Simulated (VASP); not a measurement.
# Which magnetic order does V3Pt take?, part 2 of 4

Is V3Pt a ferromagnet or an antiferromagnet at this level? The start is a cell from a database of measured crystal structures.

VASP 6.6.1, plane waves and PAW; the level of theory is named at each step.

Still holding for the runs below: The magnetic state follows from one typed start and may not be the lowest. The k-mesh is coarse for a metal. A U on the itinerant d states of such a compound is hard to justify; it moves the bands at the Fermi level and favours large moments.

So far: Set-up; Magnetic order, start order fm, signs ++++++.

**2. Magnetic order, start order fm, signs ++++++ (continued)**

Level of this step: PBEsol, DFT+U (V d 2 eV), spin-polarised, from parallel moments; plane waves and PAW (Pt, V) (VASP).

Valence density in the ac plane at fractional y = 0.000, with atoms of Pt and V within 0.2 Å of it. It is the smooth field of the valence electrons, not physical close to the nuclei.

Values in e/Å³, 24 rows by 14 columns, each cell a mean:
```
3.0 2.5 1.7 0.9 0.4 0.2 0.2 0.2 0.2 0.3 0.5 1.1 2.0 2.7
2.0 1.7 1.1 0.6 0.4 0.2 0.2 0.2 0.2 0.3 0.4 0.8 1.3 1.8
1.0 0.8 0.6 0.4 0.3 0.2 0.2 0.2 0.2 0.2 0.3 0.4 0.7 0.9
0.4 0.3 0.3 0.3 0.3 0.4 0.5 0.5 0.5 0.3 0.3 0.3 0.3 0.3
0.2 0.2 0.2 0.2 0.3 0.7 1.2 1.4 1.1 0.6 0.3 0.2 0.2 0.2
0.2 0.2 0.2 0.2 0.4 1.0 1.7 2.0 1.6 0.8 0.3 0.2 0.2 0.2
0.2 0.2 0.2 0.2 0.4 0.9 1.4 1.7 1.3 0.7 0.3 0.2 0.2 0.2
0.3 0.3 0.3 0.2 0.3 0.5 0.7 0.8 0.7 0.4 0.3 0.2 0.3 0.3
0.6 0.5 0.4 0.3 0.3 0.3 0.3 0.3 0.3 0.3 0.3 0.3 0.5 0.6
1.6 1.4 0.9 0.5 0.3 0.2 0.2 0.2 0.2 0.3 0.4 0.6 1.1 1.4
2.6 2.2 1.5 0.8 0.4 0.2 0.2 0.2 0.2 0.3 0.5 1.0 1.8 2.3
3.4 2.8 1.9 1.0 0.5 0.2 0.2 0.2 0.2 0.3 0.6 1.3 2.2 3.0
3.0 2.5 1.7 0.9 0.4 0.2 0.2 0.2 0.2 0.3 0.5 1.1 2.0 2.7
2.0 1.7 1.1 0.6 0.4 0.2 0.2 0.2 0.2 0.3 0.4 0.8 1.3 1.8
1.0 0.8 0.6 0.4 0.3 0.2 0.2 0.2 0.2 0.2 0.3 0.4 0.7 0.9
0.4 0.3 0.3 0.3 0.3 0.4 0.5 0.5 0.5 0.3 0.3 0.3 0.3 0.3
0.2 0.2 0.2 0.2 0.3 0.7 1.2 1.4 1.1 0.6 0.3 0.2 0.2 0.2
0.2 0.2 0.2 0.2 0.4 1.0 1.7 2.0 1.6 0.8 0.3 0.2 0.2 0.2
0.2 0.2 0.2 0.2 0.4 0.9 1.4 1.7 1.3 0.7 0.3 0.2 0.2 0.2
0.3 0.3 0.3 0.2 0.3 0.5 0.7 0.8 0.7 0.4 0.3 0.2 0.3 0.3
0.6 0.5 0.4 0.3 0.3 0.3 0.3 0.3 0.3 0.3 0.3 0.3 0.5 0.6
1.6 1.4 0.9 0.5 0.3 0.2 0.2 0.2 0.2 0.3 0.4 0.6 1.1 1.4
2.6 2.2 1.5 0.8 0.4 0.2 0.2 0.2 0.2 0.3 0.5 1.0 1.8 2.3
3.4 2.8 1.9 1.0 0.5 0.2 0.2 0.2 0.2 0.3 0.6 1.3 2.2 3.0
```
Columns run along a (3.9 Å), rows up along c (7.8 Å). Atoms in or near the plane, at fractional coordinates: Pt at (0.00, 0.00), Pt at (0.00, 0.50), V at (0.50, 0.25), V at (0.50, 0.75).

The largest moment at the end is 1.40 μB, and the moments of the cell sum to 8.93 μB.

**3. Magnetic order, start order AFM 1, signs +-+--+**

This step: PBEsol, DFT+U (V d 2 eV), spin-polarised, from moments of both signs; plane waves and PAW (Pt, V) (VASP 6.6.1).

File INCAR:

```
SYSTEM = V3Pt
PREC = Accurate
ENCUT = 350
EDIFF = 1E-06
NELM = 150
ISMEAR = 0
SIGMA = 0.1
LREAL = .FALSE.
ALGO = Normal
GGA = PS
NBANDS = 37
ISPIN = 2
MAGMOM = 0 0 2 -2 2 -2 -2 2
LDAU = .TRUE.
LDAUTYPE = 2
LDAUL = -1 2
LDAUU = 0 2
LDAUJ = 0 0
LDAUPRINT = 1
LASPH = .TRUE.
LMAXMIX = 4
LORBIT = 11
LWAVE = .FALSE.
LCHARG = .TRUE.
KPAR = 2
AMIX = 0.2
BMIX = 1E-04
AMIX_MAG = 0.8
BMIX_MAG = 1E-04
```

File POSCAR:

```
V3Pt
1.0
    3.9180000000      0.0000000000      0.0000000000
    0.0000000000      3.9180000000      0.0000000000
    0.0000000000      0.0000000000      7.8360000000
Pt V
2 6
Direct
    0.0000000000      0.0000000000      0.0000000000
    0.0000000000      0.0000000000      0.5000000000
    0.5000000000      0.5000000000      0.0000000000
    0.5000000000      0.5000000000      0.5000000000
    0.5000000000      0.0000000000      0.2500000000
    0.5000000000      0.0000000000      0.7500000000
    0.0000000000      0.5000000000      0.2500000000
    0.0000000000      0.5000000000      0.7500000000
```

File KPOINTS:

```
Automatic mesh
0
Gamma
5 5 3
0 0 0
```

PAW data sets: Pt and V (PBE family, release 64).

The run is started by

```sh
$ mpirun -np 2 vasp_std
```

The program printed:

```text
[banner, memory and clock lines left out]
running    2 mpi-ranks, on    1 nodes
 distrk:  each k-point on    1 cores,    2 groups
 distr:  one band on    1 cores,    1 groups

 POSCAR found type information on POSCAR PtV
 POSCAR found :  2 types and       8 ions
 [... a notice as in an earlier step ...]

 LDA part: xc-table for (Slater+PW92), standard interpolation
 POSCAR, INCAR and KPOINTS ok, starting setup
 FFT: planning ... GRIDC
 FFT: planning ... GRID_SOFT
 FFT: planning ... GRID
 WAVECAR not read
 entering main loop
       N       E                     dE             d eps       ncg     rms          rms(c)
DAV:   1     0.361585954990E+03    0.36159E+03   -0.13247E+04  1776   0.109E+03
DAV:   2     0.103335552944E+02   -0.35125E+03   -0.33416E+03  1776   0.296E+02
DAV:   3    -0.637164669943E+02   -0.74050E+02   -0.67214E+02  3234   0.129E+02
DAV:   4    -0.709165344434E+02   -0.72001E+01   -0.69099E+01  2944   0.526E+01
DAV:   5    -0.711134075091E+02   -0.19687E+00   -0.19462E+00  2856   0.933E+00    0.295E+01
DAV:   6    -0.633312171275E+02    0.77822E+01   -0.14747E+01  2648   0.364E+01    0.144E+01
DAV:   7    -0.602909534494E+02    0.30403E+01   -0.10696E+01  2411   0.248E+01    0.606E+00
DAV:   8    -0.604191947062E+02   -0.12824E+00   -0.50162E+00  2984   0.191E+01    0.709E+00
DAV:   9    -0.601585326317E+02    0.26066E+00   -0.23471E+00  3415   0.132E+01    0.301E+00
DAV:  10    -0.602887750571E+02   -0.13024E+00   -0.59543E-01  3273   0.489E+00    0.212E+00
DAV:  11    -0.604061281107E+02   -0.11735E+00   -0.69398E-01  3024   0.496E+00    0.150E+00
DAV:  12    -0.604413376484E+02   -0.35210E-01   -0.30925E-01  2960   0.357E+00    0.110E+00
DAV:  13    -0.604486438535E+02   -0.73062E-02   -0.40731E-02  2680   0.140E+00    0.352E-01
DAV:  14    -0.604501518186E+02   -0.15080E-02   -0.15417E-02  2656   0.109E+00    0.220E-01
DAV:  15    -0.604510628323E+02   -0.91101E-03   -0.34475E-03  3008   0.479E-01    0.136E-01
DAV:  16    -0.604515938445E+02   -0.53101E-03   -0.70701E-04  3008   0.184E-01    0.880E-02
DAV:  17    -0.604518453810E+02   -0.25154E-03   -0.84005E-04  3016   0.189E-01    0.463E-02
DAV:  18    -0.604519025596E+02   -0.57179E-04   -0.14666E-04  2824   0.862E-02    0.282E-02
DAV:  19    -0.604519298048E+02   -0.27245E-04   -0.11995E-04  3176   0.544E-02    0.179E-02
DAV:  20    -0.604519348539E+02   -0.50491E-05   -0.33705E-05  2622   0.350E-02    0.114E-02
DAV:  21    -0.604519376955E+02   -0.28416E-05   -0.16935E-05  2704   0.201E-02    0.677E-03
DAV:  22    -0.604519382959E+02   -0.60039E-06   -0.32514E-06  2094   0.142E-02
   1 F= -.60451938E+02 E0= -.60426597E+02  d E =-.506826E-01  mag=    -0.0000
```

The job ended after 67 s (2 MPI ranks of AMD EPYC 7R43, shared host; peak memory 0.34 GiB; 2.2 min of CPU time).

From OUTCAR (step 3):

```text
The static configuration has the point symmetry D_4h.

 Found     12 irreducible k-points:

   NELECT =      50.0000    total number of electrons

atom =   3  type =  2  l = 2

 onsite density matrix

spin component  1

  0.4763 -0.0000 -0.0000  0.0000  0.0000
 -0.0000  0.7170 -0.0000  0.0000  0.0000
 -0.0000 -0.0000  0.3010  0.0000  0.0000
  0.0000  0.0000  0.0000  0.7170 -0.0000
  0.0000  0.0000  0.0000 -0.0000  0.3493

spin component  2

  0.2197  0.0000 -0.0000 -0.0000 -0.0000
  0.0000  0.1374  0.0000  0.0000 -0.0000
 -0.0000  0.0000  0.1898 -0.0000  0.0000
 -0.0000  0.0000 -0.0000  0.1374  0.0000
 -0.0000 -0.0000  0.0000  0.0000  0.1032

 occupancies and eigenvectors

  o =  0.1032  v =  0.0000  0.0000  0.0000  0.0000  0.0000  0.0000 -0.0000  0.0000 -0.0000 -1.0000      0.0000  0.0000  0.0000  0.0000  0.0000  0.0000  0.0000  0.0000  0.0000  0.0000
  o =  0.1374  v =  0.0000  0.0000  0.0000  0.0000  0.0000  0.0000  0.1500  0.0000  0.9887 -0.0000      0.0000  0.0000  0.0000  0.0000  0.0000  0.0000  0.0000  0.0000  0.0000  0.0000
  o =  0.1374  v =  0.0000  0.0000  0.0000  0.0000  0.0000  0.0000 -0.9887  0.0000  0.1500  0.0000      0.0000  0.0000  0.0000  0.0000  0.0000  0.0000  0.0000  0.0000  0.0000  0.0000
  o =  0.1898  v =  0.0000  0.0000  0.0000  0.0000  0.0000  0.0000  0.0000  1.0000 -0.0000  0.0000      0.0000  0.0000  0.0000  0.0000  0.0000  0.0000  0.0000  0.0000  0.0000  0.0000
  o =  0.2197  v =  0.0000  0.0000  0.0000  0.0000  0.0000  1.0000  0.0000  0.0000  0.0000  0.0000      0.0000  0.0000  0.0000  0.0000  0.0000  0.0000  0.0000  0.0000  0.0000  0.0000
  o =  0.3010  v =  0.0000  0.0000  1.0000 -0.0000  0.0000  0.0000  0.0000  0.0000  0.0000  0.0000      0.0000  0.0000  0.0000  0.0000  0.0000  0.0000  0.0000  0.0000  0.0000  0.0000
  o =  0.3493  v =  0.0000 -0.0000 -0.0000  0.0000  1.0000  0.0000  0.0000  0.0000  0.0000  0.0000      0.0000  0.0000  0.0000  0.0000  0.0000  0.0000  0.0000  0.0000  0.0000  0.0000
  o =  0.4763  v =  1.0000  0.0000  0.0000  0.0000  0.0000  0.0000  0.0000  0.0000  0.0000  0.0000      0.0000  0.0000  0.0000  0.0000  0.0000  0.0000  0.0000  0.0000  0.0000  0.0000
  o =  0.7170  v =  0.0000  0.1513  0.0000  0.9885  0.0000  0.0000  0.0000  0.0000  0.0000  0.0000      0.0000  0.0000  0.0000  0.0000  0.0000  0.0000  0.0000  0.0000  0.0000  0.0000
  o =  0.7170  v =  0.0000  0.9885 -0.0000 -0.1513  0.0000  0.0000  0.0000  0.0000  0.0000  0.0000      0.0000  0.0000  0.0000  0.0000  0.0000  0.0000  0.0000  0.0000  0.0000  0.0000

atom =   4  type =  2  l = 2

 onsite density matrix

spin component  1

  0.2197  0.0000 -0.0000  0.0000 -0.0000
  0.0000  0.1374 -0.0000  0.0000  0.0000
 -0.0000 -0.0000  0.1898  0.0000  0.0000
  0.0000  0.0000  0.0000  0.1374  0.0000
 -0.0000  0.0000  0.0000  0.0000  0.1032

spin component  2

  0.4763 -0.0000 -0.0000 -0.0000  0.0000
 -0.0000  0.7170  0.0000  0.0000 -0.0000
 -0.0000  0.0000  0.3010 -0.0000  0.0000
 -0.0000  0.0000 -0.0000  0.7170 -0.0000
  0.0000 -0.0000  0.0000 -0.0000  0.3493

 occupancies and eigenvectors

  o =  0.1032  v =  0.0000 -0.0000  0.0000  0.0000  1.0000  0.0000  0.0000  0.0000  0.0000  0.0000      0.0000  0.0000  0.0000  0.0000  0.0000  0.0000  0.0000  0.0000  0.0000  0.0000
  o =  0.1374  v =  0.0000 -0.9996 -0.0000 -0.0291 -0.0000  0.0000  0.0000  0.0000  0.0000  0.0000      0.0000  0.0000  0.0000  0.0000  0.0000  0.0000  0.0000  0.0000  0.0000  0.0000
  o =  0.1374  v =  0.0000  0.0291 -0.0000 -0.9996  0.0000  0.0000  0.0000  0.0000  0.0000  0.0000      0.0000  0.0000  0.0000  0.0000  0.0000  0.0000  0.0000  0.0000  0.0000  0.0000
  o =  0.1898  v =  0.0000  0.0000 -1.0000  0.0000  0.0000  0.0000  0.0000  0.0000  0.0000  0.0000      0.0000  0.0000  0.0000  0.0000  0.0000  0.0000  0.0000  0.0000  0.0000  0.0000
  o =  0.2197  v =  1.0000  0.0000  0.0000  0.0000  0.0000  0.0000  0.0000  0.0000  0.0000  0.0000      0.0000  0.0000  0.0000  0.0000  0.0000  0.0000  0.0000  0.0000  0.0000  0.0000
  o =  0.3010  v =  0.0000  0.0000  0.0000  0.0000  0.0000  0.0000  0.0000  1.0000 -0.0000  0.0000      0.0000  0.0000  0.0000  0.0000  0.0000  0.0000  0.0000  0.0000  0.0000  0.0000
  o =  0.3493  v =  0.0000  0.0000  0.0000  0.0000  0.0000  0.0000  0.0000  0.0000  0.0000  1.0000      0.0000  0.0000  0.0000  0.0000  0.0000  0.0000  0.0000  0.0000  0.0000  0.0000
  o =  0.4763  v =  0.0000  0.0000  0.0000  0.0000  0.0000  1.0000  0.0000  0.0000  0.0000  0.0000      0.0000  0.0000  0.0000  0.0000  0.0000  0.0000  0.0000  0.0000  0.0000  0.0000
  o =  0.7170  v =  0.0000  0.0000  0.0000  0.0000  0.0000  0.0000  0.1952  0.0000  0.9808 -0.0000      0.0000  0.0000  0.0000  0.0000  0.0000  0.0000  0.0000  0.0000  0.0000  0.0000
  o =  0.7170  v =  0.0000  0.0000  0.0000  0.0000  0.0000  0.0000 -0.9808 -0.0000  0.1952  0.0000      0.0000  0.0000  0.0000  0.0000  0.0000  0.0000  0.0000  0.0000  0.0000  0.0000

atom =   5  type =  2  l = 2

 onsite density matrix

spin component  1

  0.7453  0.0000  0.0000 -0.0000  0.0000
  0.0000  0.6923  0.0000 -0.0000 -0.0000
  0.0000  0.0000  0.3160  0.0000 -0.0164
 -0.0000 -0.0000  0.0000  0.4769 -0.0000
  0.0000 -0.0000 -0.0164 -0.0000  0.3531

spin component  2

  0.1560 -0.0000  0.0000 -0.0000  0.0000
 -0.0000  0.0975 -0.0000  0.0000 -0.0000
  0.0000 -0.0000  0.1554 -0.0000  0.0337
 -0.0000  0.0000 -0.0000  0.2164  0.0000
[...]
0.0000  0.2164  0.0000 -0.0000  0.0000
  0.0000  0.0000  0.1554 -0.0000 -0.0337
  0.0000 -0.0000 -0.0000  0.0975 -0.0000
  0.0000  0.0000 -0.0337 -0.0000  0.1423

 occupancies and eigenvectors

  o =  0.0975  v =  0.0000  0.0000  0.0000  0.0000  0.0000  0.0000 -0.0000  0.0000  1.0000  0.0000      0.0000  0.0000  0.0000  0.0000  0.0000  0.0000  0.0000  0.0000  0.0000  0.0000
  o =  0.1145  v =  0.0000  0.0000  0.0000  0.0000  0.0000  0.0000 -0.0000  0.6363 -0.0000  0.7715      0.0000  0.0000  0.0000  0.0000  0.0000  0.0000  0.0000  0.0000  0.0000  0.0000
  o =  0.1560  v =  0.0000  0.0000  0.0000  0.0000  0.0000  1.0000  0.0000  0.0000  0.0000  0.0000      0.0000  0.0000  0.0000  0.0000  0.0000  0.0000  0.0000  0.0000  0.0000  0.0000
  o =  0.1832  v =  0.0000  0.0000  0.0000  0.0000  0.0000  0.0000  0.0000 -0.7715  0.0000  0.6363      0.0000  0.0000  0.0000  0.0000  0.0000  0.0000  0.0000  0.0000  0.0000  0.0000
  o =  0.2164  v =  0.0000  0.0000  0.0000  0.0000  0.0000  0.0000  1.0000  0.0000  0.0000 -0.0000      0.0000  0.0000  0.0000  0.0000  0.0000  0.0000  0.0000  0.0000  0.0000  0.0000
  o =  0.3099  v =  0.0000 -0.0000  0.9354  0.0000 -0.3537  0.0000  0.0000  0.0000  0.0000  0.0000      0.0000  0.0000  0.0000  0.0000  0.0000  0.0000  0.0000  0.0000  0.0000  0.0000
  o =  0.3593  v =  0.0000 -0.0000  0.3537  0.0000  0.9354  0.0000  0.0000  0.0000  0.0000  0.0000      0.0000  0.0000  0.0000  0.0000  0.0000  0.0000  0.0000  0.0000  0.0000  0.0000
  o =  0.4769  v =  0.0000 -1.0000 -0.0000  0.0000  0.0000  0.0000  0.0000  0.0000  0.0000  0.0000      0.0000  0.0000  0.0000  0.0000  0.0000  0.0000  0.0000  0.0000  0.0000  0.0000
  o =  0.6923  v =  0.0000  0.0000 -0.0000  1.0000 -0.0000  0.0000  0.0000  0.0000  0.0000  0.0000      0.0000  0.0000  0.0000  0.0000  0.0000  0.0000  0.0000  0.0000  0.0000  0.0000
  o =  0.7453  v =  1.0000  0.0000  0.0000  0.0000  0.0000  0.0000  0.0000  0.0000  0.0000  0.0000      0.0000  0.0000  0.0000  0.0000  0.0000  0.0000  0.0000  0.0000  0.0000  0.0000

 E-fermi :   7.1324

 spin component 1
 k-point     1 :       0.0000    0.0000    0.0000
  band No.  band energies     occupation
    ...
     17       5.2932      1.00000
     18       5.4221      1.00000
     19       6.0456      1.00000
     20       6.2806      1.00000
     21       6.2806      1.00000
     22       7.4050      0.00006
     23       7.4313      0.00001
     24       7.4313      0.00001
     25       7.6168      0.00000
     26       7.7737      0.00000
    ...

 k-point     2 :       0.2000    0.0000    0.0000
  band No.  band energies     occupation
    ...
     18       5.5159      1.00000
     19       5.9914      1.00000
     20       6.0806      1.00000
     21       6.2425      1.00000
     22       6.8721      0.99988
     23       7.2426      0.05957
     24       7.3136      0.00519
     25       7.5518      0.00000
     26       7.7223      0.00000
     27       7.7780      0.00000
    ...

 k-point     3 :       0.4000    0.0000    0.0000
  band No.  band energies     occupation
    ...
     21       5.9174      1.00000
     22       6.0732      1.00000
     23       6.3317      1.00000
     24       6.7052      1.00000
     25       7.1003      0.67510
     26       7.3573      0.00073
     27       7.3775      0.00026
     28       7.7078      0.00000
     29       7.8410      0.00000
     30       7.8995      0.00000
    ...

 k-point     4 :       0.2000    0.2000    0.0000
  band No.  band energies     occupation
    ...
     20       6.0874      1.00000
     21       6.0980      1.00000
     22       6.6639      1.00000
     23       6.8384      0.99998
     24       7.1125      0.61055
     25       7.2770      0.02044
     26       7.4094      0.00004
     27       7.7122      0.00000
     28       7.7601      0.00000
     29       7.8371      0.00000
    ...

  Total       -5.1458881     -5.1458881     -4.0818596      0.0000000     -0.0000000      0.0000000
  in kB      -68.5405569    -68.5405569    -54.3682497      0.0000000     -0.0000000      0.0000000
  external PRESSURE =     -63.8164545 kB  Pullay stress =       0.0000000 kB

 POSITION                                       TOTAL-FORCE (eV/Angst)
 -----------------------------------------------------------------------------------
      0.00000      0.00000      0.00000         0.000000      0.000000      0.000000
      0.00000      0.00000      3.91800         0.000000      0.000000     -0.000000
      1.95900      1.95900      0.00000         0.000000      0.000000     -0.000000
      1.95900      1.95900      3.91800        -0.000000     -0.000000     -0.000000
      1.95900      0.00000      1.95900        -0.000000      0.000000     -0.191700
      1.95900      0.00000      5.87700        -0.000000      0.000000     -0.191700
      0.00000      1.95900      1.95900         0.000000      0.000000      0.191700
      0.00000      1.95900      5.87700         0.000000      0.000000      0.191700
 -----------------------------------------------------------------------------------
    total drift:                                0.000000      0.000000     -0.000000

  FREE ENERGIE OF THE ION-ELECTRON SYSTEM (eV)
  ---------------------------------------------------
  free  energy   TOTEN  =       -60.4519382959 eV

  energy  without entropy=      -60.4012556805  energy(sigma->0) =      -60.42659699

 total charge
# of ion       s       p       d       tot
------------------------------------------
    1        0.784   0.704   7.969   9.456
    2        0.784   0.704   7.969   9.456
    3        0.500   0.596   3.319   4.415
    4        0.500   0.596   3.319   4.415
    5        0.501   0.601   3.322   4.424
    6        0.501   0.601   3.322   4.424
    7        0.501   0.601   3.322   4.424
    8        0.501   0.601   3.322   4.424
--------------------------------------------------
tot          4.572   5.005  35.861  45.437

 magnetization (x)
# of ion       s       p       d       tot
------------------------------------------
    1       -0.010  -0.008   0.032   0.014
    2        0.010   0.008  -0.032  -0.014
    3        0.019   0.026   1.767   1.812
    4       -0.019  -0.026  -1.767  -1.812
    5        0.033   0.016   1.810   1.859
    6       -0.033  -0.016  -1.810  -1.859
    7       -0.033  -0.016  -1.810  -1.859
    8        0.033   0.016   1.810   1.859
--------------------------------------------------
tot          0.000   0.000  -0.000  -0.000

[... 8 parts as in an earlier step ...]

[... 4 further parts left out ...]
```

This step gave:

```
electronic cycles       : 22
free energy (TOTEN)     : -60.4519 eV
energy at zero smearing : -60.4266 eV
Fermi energy            : 7.132 eV
```

Spin moment in the PAW sphere by atom:

| atom | spin moment in the PAW sphere (μB) |
| --- | --- |
| Pt1 | 0.01 |
| Pt2 | -0.01 |
| V3 | 1.81 |
| V4 | -1.81 |
| V5 | 1.86 |
| V6 | -1.86 |
| V7 | -1.86 |
| V8 | 1.86 |

Force by atom:

| atom | x (eV/Å) | y (eV/Å) | z (eV/Å) | size |
| --- | --- | --- | --- | --- |
| Pt1 | 0.000 | 0.000 | 0.000 | 0.000 |
| Pt2 | 0.000 | 0.000 | 0.000 | 0.000 |
| V3 | 0.000 | 0.000 | 0.000 | 0.000 |
| V4 | 0.000 | 0.000 | 0.000 | 0.000 |
| V5 | 0.000 | 0.000 | -0.192 | 0.192 |
| V6 | 0.000 | 0.000 | -0.192 | 0.192 |
| V7 | 0.000 | 0.000 | 0.192 | 0.192 |
| V8 | 0.000 | 0.000 | 0.192 | 0.192 |

Spin density in the ac plane at fractional y = 0.000, with atoms of Pt and V within 0.2 Å of it.

Ten even steps from '_' (-1.3 e/Å³) to '@' (1.3 e/Å³), each cell a mean:
```
++++++++============++++++++
==++++++==============++++++
============================
============================
==========--::..::==========
==========::____..--========
++========--..__..--========
++==========------==========
++========================++
++========================++
============================
========++++======++========
========++++++++++++========
++======++++++++++++++======
++++++++++++++++++++++++++++
++++++++++++++++++++++++++++
++++++++++**##%%##++++++++++
++++++++++##@@@@%%**++++++++
==++++++++**%%@@%%**++++++++
==++++++++++******++++++++++
==++++++++++++++++++++++++==
==++++++++++++++++++++++++==
++++++++++++++++++++++++++++
++++++++====++++++==++++++++
```
Columns run along a (3.9 Å), rows up along c (7.8 Å). Atoms in or near the plane, at fractional coordinates: Pt at (0.00, 0.00), Pt at (0.00, 0.50), V at (0.50, 0.25), V at (0.50, 0.75).

[end of part 2 of 4]

[Lines on the potential files, build, host, timing and source positions are cut from VASP's logs without a mark.]

[Logs are printed without paths, hosts, clocks, repeated set-up lines and the standing remarks that a program may print on its own settings, such as how far it seeks lower states.]

[Hosts, paths, dates, database ids (printed as entryN), source tags and the programs' standing remarks are cut or masked in the printed files.]

[In band tables of VASP the shares of atoms and orbitals are scaled to a sum of 1 inside the atoms' spheres.]

[Runs that stopped without an error message from VASP are left out.]
